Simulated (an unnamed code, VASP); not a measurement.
# Si7Ge3 (amorphous Si0.7Ge0.3) in two plane-wave programs, part 2 of 2

Aim: how closely do two programs agree when they are given the same cell, functional and k mesh? Of the first pair: The structure shown is the start of the unnamed-code relaxation below; VASP solves that cell, so the two are compared at the walk's first step.

VASP 6.6.1 and the unnamed code.

So far: The structure; the unnamed code: relaxation, PBE; VASP: single point, PBE, start cell, pair 1.

## (3) VASP: single point, PBE, start cell, pair 1 (continued)

Level of this step: PBE; plane waves and PAW (Si, Ge_d) (VASP).

Numbers of over 12 decimals in the logs are rounded to 6 here.

From OUTCAR (step 3):

```text
  FREE ENERGIE OF THE ION-ELECTRON SYSTEM (eV)
  ---------------------------------------------------
  free  energy   TOTEN  =      -585.6553828241 eV

  energy  without entropy=     -585.6046522290  energy(sigma->0) =     -585.63001753
```

The gap is under twice the smearing width, so the edge states are partly filled and the run can't tell a small gap from a semimetal.

## (4) Comparison

Known differences besides the potentials themselves: the cutoff is 420 eV in the unnamed code and 410 eV in VASP (PREC = Accurate, projectors in real space). Total energies have different zeros and are not compared.

Forces on 10 of the 120 atoms, those with the largest forces and the largest differences (eV/Å; atoms numbered as in POSCAR):

```
 atom         unnamed x, y, z            VASP x, y, z
  Si7   0.055, -0.688, -0.357   0.053, -0.688, -0.356
 Si11    0.663, 0.079, -0.379    0.659, 0.080, -0.378
 Si14    0.779, -0.100, 0.064    0.775, -0.097, 0.066
 Si19  -0.672, -0.290, -0.248  -0.674, -0.292, -0.253
 Si36    0.623, -0.394, 0.306    0.625, -0.397, 0.307
 Si46   -0.217, -0.175, 0.702   -0.213, -0.174, 0.702
 Ge96   0.870, -0.016, -0.033   0.874, -0.019, -0.029
Ge103   -0.142, 0.157, -0.045   -0.138, 0.165, -0.049
Ge110    0.455, -0.168, 0.277    0.463, -0.172, 0.280
Ge120   -0.020, -0.046, 0.137   -0.027, -0.053, 0.141
```

The forces differ by 2.9 meV/Å r.m.s., which is 1.1 % of the r.m.s. force of 0.261 eV/Å (both taken over all components).

## (5) the unnamed code: relaxation, PBE

This run makes the geometry at which the two programs are then compared. The cell compared in this pair holds 2571.77 Å³, against 2611.20 Å³ for the pair before.

The structure compared here is the end of the unnamed-code relaxation.

This is the run of step 2 again, met here at its other cell.

## (6) VASP: single point, PBE, relaxed cell, pair 2

The same cell, functional, mesh and smearing now go to VASP, with its own data sets.

INCAR reads:

```
SYSTEM = Si7Ge3
PREC = Accurate
ENCUT = 500
EDIFF = 1E-06
NELM = 120
ISMEAR = 0
SIGMA = 0.05
LREAL = Auto
ALGO = Normal
GGA = PE
NBANDS = 512
LORBIT = 11
LWAVE = .FALSE.
LCHARG = .FALSE.
ISIF = 2
LASPH = .TRUE.
GGA_COMPAT = .FALSE.
EFERMI = MIDGAP
NCORE = 4
```

POSCAR reads:

```
Si7Ge3
1.0
   13.7384870000      0.1598360000      0.0008080000
    0.1598360000     13.5635260000      0.0365460000
    0.0008080000      0.0365460000     13.8033020000
Si Ge
84 36
Direct
    0.8286100000      0.3082000000      0.2482100000
    0.2851700000      0.0643600000      0.0259100000
    0.1966100000      0.9321000000      0.1031900000
    0.2588800000      0.7245100000      0.8539000000
    0.7913800000      0.5027600000      0.4195400000
    0.2774400000      0.0431600000      0.4094400000
    0.8635500000      0.0317600000      0.0968000000
    0.5892400000      0.6626400000      0.2847600000
    0.4008000000      0.2727700000      0.1425700000
    0.8140100000      0.7633900000      0.0828400000
    0.3824200000      0.7542200000      0.4546400000
    0.7657500000      0.1081700000      0.4860900000
    0.5632500000      0.3546100000      0.8675000000
    0.6636000000      0.1179400000      0.3490600000
    0.9004700000      0.7351900000      0.5204100000
    0.6365200000      0.4767100000      0.4837400000
    0.1918500000      0.0044700000      0.6908400000
    0.4309800000      0.4589700000      0.9054500000
    0.5437800000      0.7689000000      0.4147000000
    0.7029800000      0.3407600000      0.7626900000
    0.3044400000      0.3504900000      0.2642900000
    0.1289800000      0.5146900000      0.5003600000
    0.1225300000      0.6228300000      0.8516000000
    0.0854400000      0.5973400000      0.1724900000
    0.2152800000      0.2510600000      0.6630300000
    0.1905700000      0.1976400000      0.9602800000
    0.7568500000      0.6254800000      0.3013300000
    0.0593100000      0.7784300000      0.5741200000
    0.6581200000      0.3653000000      0.0098400000
    0.9030500000      0.1482300000      0.2269300000
[... 84 atom lines left out ...]
    0.6767800000      0.9852000000      0.7959400000
    0.8852400000      0.4356100000      0.1292700000
    0.4191000000      0.7392700000      0.0344800000
    0.7534700000      0.1436000000      0.9948800000
    0.1447800000      0.1561700000      0.7953200000
    0.9509700000      0.9810300000      0.7565100000
```

KPOINTS reads:

```
Automatic mesh
0
Gamma
1 1 1
0 0 0
```

Potentials, in the order of the species: Si and Ge_d (PBE family, release 64).

On the command line:

```bash
mpirun -np 16 vasp_gam
```

The log of the run:

```text
[... set-up lines as in an earlier step ...]
 entering main loop
       N       E                     dE             d eps       ncg     rms          rms(c)
DAV:   1     0.167362397957E+05    0.16736E+05   -0.29443E+05  1192   0.327E+03
DAV:   2     0.321336152142E+04   -0.13523E+05   -0.13089E+05  1024   0.888E+02
DAV:   3    -0.640195475279E+02   -0.32774E+04   -0.30836E+04  1176   0.266E+02
DAV:   4    -0.568197831173E+03   -0.50418E+03   -0.47732E+03  1272   0.105E+02
[...]
DAV:  17    -0.589642443575E+03   -0.35147E-05   -0.10709E-05  1088   0.227E-02    0.283E-03
DAV:  18    -0.589642445060E+03   -0.14855E-05   -0.54586E-06   880   0.723E-03    0.176E-03
DAV:  19    -0.589642445314E+03   -0.25368E-06   -0.11964E-06   736   0.589E-03
   1 F= -.58964245E+03 E0= -.58964239E+03  d E =-.118937E-03
```

Hardware: 16 MPI ranks of Intel Xeon 6975P-C (Granite Rapids), shared host.

From OUTCAR (step 6):

```text
  FREE ENERGIE OF THE ION-ELECTRON SYSTEM (eV)
  ---------------------------------------------------
  free  energy   TOTEN  =      -589.6424453137 eV

  energy  without entropy=     -589.6423263764  energy(sigma->0) =     -589.64238585
```

The run ends at a pressure of -0.09 GPa, with forces up to 0.030 eV/Å.

## (7) Side by side

What differs besides the data sets and the points named for the pairs above, as far as they apply: the cutoff is 420 eV in the unnamed code and 500 eV in VASP (PREC = Accurate, projectors in real space). Total energies have different zeros and are not compared.

Compared:

```csv
quantity,unnamed code,VASP,difference
pressure (GPa),0.00,-0.09,+0.09
gap on the k mesh (eV),0.249,0.248,+0.001
```

The largest component of a force difference here is 11 meV/Å. A gap on the mesh is an upper bound, since the band edges may lie between its points.

## (8) Results

```yaml
r_m_s_force_difference_single_point_pbe_start_cell_pair_1: 1.1 % of the r.m.s. force
difference_in_gap_on_the_k_mesh_single_point_pbe_relaxed_cell_pair_2: 7.5e-4 eV
```

In words: The r.m.s. force difference is 1.1 % of the r.m.s. force (single point, PBE, start cell, pair 1), within the 3 % picked in this series as the mark of a large difference. How closely two codes agree says nothing of how well the functional describes the real material.

[Lines on the potential files, build, host, timing and source positions are cut from VASP's logs without a mark.]

[Logs are printed without paths, hosts, clocks, repeated set-up lines and the standing remarks that a program may print on its own settings, such as how far it seeks lower states.]

[Hosts, paths, dates, database ids (printed as entryN), source tags and the programs' standing remarks are cut or masked in the printed files.]

[VASP runs that did not converge can be left out without a line of their own.]
